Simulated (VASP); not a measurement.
Method: PBEsol GGA, VASP's PBE PAW potentials (set 64) (plane waves; VASP).

VASP ran on this input.

**INCAR**
```
SYSTEM = PbI2
PREC = Accurate
ENCUT = 520
EDIFF = 1E-7
NELM = 100
ALGO = Normal
LREAL = .FALSE.
LASPH = .TRUE.
ISMEAR = 0
SIGMA = 0.05
GGA = PS
LMAXMIX = 4
LWAVE = .FALSE.
LCHARG = .FALSE.
LORBIT = 11
ICHARG = 11
```

File POSCAR:
```
PbI2
1
    2.2689134482    -3.9298735267    -0.0000000000
    2.2689134482     3.9298735267     0.0000000000
    0.0000000000     0.0000000000     7.0324185534
Pb I
1 2
Direct
  0.0000000000   1.0000000000   0.0000000000
  0.3333330000   0.6666670000   0.2654387276
  0.6666670000   0.3333330000   0.7345612724
```

### KPOINTS
```
k-points along high-symmetry lines
10
Line-mode
Reciprocal
  0.000000   0.000000   0.000000 ! GAMMA
  0.500000  -0.000000   0.000000 ! M

  0.500000  -0.000000   0.000000 ! M
  0.333333   0.333333   0.000000 ! K

  0.333333   0.333333   0.000000 ! K
  0.000000   0.000000   0.000000 ! GAMMA

  0.000000   0.000000   0.000000 ! GAMMA
  0.000000   0.000000   0.500000 ! A

  0.000000   0.000000   0.500000 ! A
  0.500000  -0.000000   0.500000 ! L

  0.500000  -0.000000   0.500000 ! L
  0.333333   0.333333   0.500000 ! H

  0.333333   0.333333   0.500000 ! H
  0.000000   0.000000   0.500000 ! A

  0.500000  -0.000000   0.500000 ! L
  0.500000  -0.000000   0.000000 ! M

  0.333333   0.333333   0.500000 ! H
  0.333333   0.333333   0.000000 ! K
```

POTCAR, in this order: Pb_d I (PBE.64 set). Program: vasp_std. Read from the step before: CHGCAR.

Output

### OUTCAR
```
 ion  position               nearest neighbor table
   1  0.000  0.000  0.000-   2 3.22   3 3.22   3 3.22   2 3.22   3 3.22   2 3.22
   2  0.333  0.667  0.265-   1 3.22   1 3.22   1 3.22
   3  0.667  0.333  0.735-   1 3.22   1 3.22   1 3.22
  LATTYP: Found a hexagonal cell.
 ALAT       =     4.5378270319
 C/A-ratio  =     1.5497326152
 Subroutine PRICEL returns:
 Original cell was already a primitive cell.
 Subroutine GETGRP returns: Found 12 space group operations
The static configuration has the point symmetry D_3d.
The dynamic configuration has the point symmetry D_3d.
 Subroutine INISYM returns: Found 12 space group operations
   k-points           NKPTS =     90   k-points in BZ     NKDIM =     90   number of bands    NBANDS=     18
   number of dos      NEDOS =    301   number of ions     NIONS =      3
   total plane-waves  NPLWV =  69984
   dimension x,y,z NGX =    36 NGY =   36 NGZ =   54
   dimension x,y,z NGXF=    72 NGYF=   72 NGZF=  108
   ions per type =               1   2
   PREC   = accura    normal or accurate (medium, high low for compatibility)
   ISTART =      0    job   : 0-new  1-cont  2-samecut
   ICHARG =     11    charge: 1-file 2-atom 10-const
   ISPIN  =      1    spin polarized calculation?
   LNONCOLLINEAR =      F non collinear calculations
   LSORBIT =      F    spin-orbit coupling
   INIWAV =      1    electr: 0-lowe 1-rand  2-diag
   ENCUT  =  520.0 eV  38.22 Ry    6.18 a.u.   8.44  8.44 13.08*2*pi/ulx,y,z
   NELM   =    100;   NELMIN=  2; NELMDL= -5     # of ELM steps
   EDIFF  = 0.1E-06   stopping-criterion for ELM
   LREAL  =      F    real-space projection
   NLSPLINE    = F    spline interpolate recip. space projectors
   LMAXMIX     =    4 max onsite mixed and CHGCAR
   VOSKOWN=      0    Vosko Wilk Nusair interpolation
   EDIFFG = 0.1E-05   stopping-criterion for IOM
   NSW    =      0    number of steps for IOM
   NBLOCK =      1;   KBLOCK =      1    inner block; outer block
   IBRION =     -1    ionic relax: 0-MD 1-quasi-New 2-CG
   NFREE  =      0    steps in history (QN), initial steepest desc. (CG)
   ISIF   =      2    stress and relaxation
   ISYM   =      2    0-nonsym 1-usesym 2-fastsym
...
```

**OSZICAR**
```
       N       E                     dE             d eps       ncg     rms          rms(c)
DAV:   1     0.233862488807E+03    0.23386E+03   -0.12057E+04  3240   0.138E+03
DAV:   2     0.135263507060E+02   -0.22034E+03   -0.21496E+03  3706   0.328E+02
DAV:   3    -0.804989789893E+01   -0.21576E+02   -0.20841E+02  4130   0.110E+02
DAV:   4    -0.886975539354E+01   -0.81986E+00   -0.81829E+00  4286   0.255E+01
DAV:   5    -0.888773554031E+01   -0.17980E-01   -0.17977E-01  4034   0.335E+00
DAV:   6    -0.888816797446E+01   -0.43243E-03   -0.43243E-03  4496   0.509E-01
DAV:   7    -0.888817499201E+01   -0.70175E-05   -0.70175E-05  4056   0.620E-02
DAV:   8    -0.888817509673E+01   -0.10472E-06   -0.10470E-06  4460   0.847E-03
DAV:   9    -0.888817509774E+01   -0.10145E-08   -0.10186E-08  2650   0.913E-04
   1 F= -.88881751E+01 E0= -.88881751E+01  d E =-.149030E-11
```

File OUTCAR:
```
 val. band max:        2.5698968312   @ k =   0.0000   0.0000   0.5000

 cond. band min:       4.6986656509   @ k =   0.0000   0.0000   0.5000



 k-point     1 :       0.0000    0.0000    0.0000
  band No.  band energies     occupation
      1     -13.4854      2.00000
      2     -13.4853      2.00000
      3     -13.4689      2.00000
      4     -13.4610      2.00000
      5     -13.4610      2.00000
      6      -9.6993      2.00000
      7      -8.9586      2.00000
      8      -4.4046      2.00000
      9       1.3896      2.00000
     10       1.5564      2.00000
     11       1.5565      2.00000
     12       1.6528      2.00000
     13       1.6528      2.00000
     14       1.8011      2.00000
     15       4.9595      0.00000
     16       5.8795      0.00000
     17       5.8795      0.00000
     18       8.8049      0.00000

 k-point     2 :       0.0556    0.0000    0.0000
  band No.  band energies     occupation
      1     -13.4865      2.00000
      2     -13.4849      2.00000
      3     -13.4685      2.00000
      4     -13.4614      2.00000
      5     -13.4609      2.00000
      6      -9.6847      2.00000
      7      -8.9514      2.00000
      8      -4.4119      2.00000
      9       1.0653      2.00000
     10       1.4508      2.00000
     11       1.4913      2.00000
     12       1.7257      2.00000
     13       1.8262      2.00000
     14       1.9102      2.00000
     15       5.0467      0.00000
     16       5.7919      0.00000
     17       5.9024      0.00000
     18       8.9685      0.00000

 k-point     3 :       0.1111    0.0000    0.0000
  band No.  band energies     occupation
      1     -13.4901      2.00000
      2     -13.4837      2.00000
      3     -13.4674      2.00000
      4     -13.4621      2.00000
      5     -13.4604      2.00000
      6      -9.6419      2.00000
      7      -8.9308      2.00000
      8      -4.4352      2.00000
      9       0.6752      2.00000
     10       1.2368      2.00000
...
```

The density is held fixed in this step, so its total energy and stress have no physical meaning. Without a dispersion term in the relaxation, distances and binding between the weakly bound layers, chains or molecules are unreliable, and so is what depends on them. Unless said otherwise, spin-orbit coupling is left out, though it shifts the bands of the heavy elements here.

The compound is PbI2 in the 1T layered structure. It was relaxed first.
